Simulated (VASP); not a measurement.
A convergence study with VASP on CsSnI3 (cubic perovskite): a few settings are varied, all else stays as given below, so the limit is that of these other settings. The cell's lengths are 1 % over those of the tabulated start and one atom is moved, so it is off equilibrium.

```
CsSnI3
1.0
    6.28220     0.00000     0.00000
    0.00000     6.28220     0.00000
    0.00000     0.00000     6.28220
Cs Sn I
1 1 3
Direct
  0.00000   0.00000   0.00000
  0.50000   0.50000   0.50000
  0.50000   0.00000   0.50000
  0.00000   0.50000   0.50000
  0.50965   0.50000   0.00000
```

These are PBE GGA, VASP's PBE PAW potentials (set 64) (plane waves; VASP 6.6.1) values and carry that method's errors. The last row used: 900 eV cut-off, 3×3×3 Γ-centred mesh, Gaussian smearing of 0.050 eV, potentials Cs_sv Sn I.

Unless said otherwise, spin-orbit coupling is left out, though it shifts the bands of the heavy elements here. Gaps are read on the run's mesh. A 3×3×3 Γ-centred mesh leaves out the zone corner R, where cubic CsSnI3 has its band edges, so the gaps of about 3 eV below are far larger than the PBE gap of the crystal and show only how little cut-off and potential matter at the sampled points. Energies of different potentials or hybrids have different zeros.

```
setting                           E (eV/atom)  pressure (GPa)  gap on the mesh (eV)  plane waves
--------------------------------  -----------  --------------  --------------------  -----------
ENCUT = 300, POTCAR Cs_sv Sn_d I      -2.8423           -0.37                 3.032         2947
ENCUT = 400, POTCAR Cs_sv Sn_d I      -2.8423           -0.32                 3.032         4506
ENCUT = 520, POTCAR Cs_sv Sn_d I      -2.8424           -0.31                 3.033         6677
ENCUT = 700, POTCAR Cs_sv Sn_d I      -2.8424           -0.30                 3.033        10453
ENCUT = 900, POTCAR Cs_sv Sn_d I      -2.8424           -0.30                 3.033        15275
ENCUT = 300, POTCAR Cs_sv Sn I        -2.8431           -0.37                 3.034         2947
ENCUT = 400, POTCAR Cs_sv Sn I        -2.8428           -0.36                 3.034         4506
ENCUT = 520, POTCAR Cs_sv Sn I        -2.8429           -0.35                 3.034         6677
ENCUT = 700, POTCAR Cs_sv Sn I        -2.8429           -0.35                 3.034        10453
ENCUT = 900, POTCAR Cs_sv Sn I        -2.8429           -0.35                 3.034        15275
```

Left out are rungs that failed or repeat a setting and relaxations that didn't move; long series are thinned to 24 rows.

The compound is CsSnI3 in the cubic perovskite structure, the ideal cubic form; the compound distorts at low or room temperature. The cell was not relaxed at this level, it is distorted from the ideal structure.
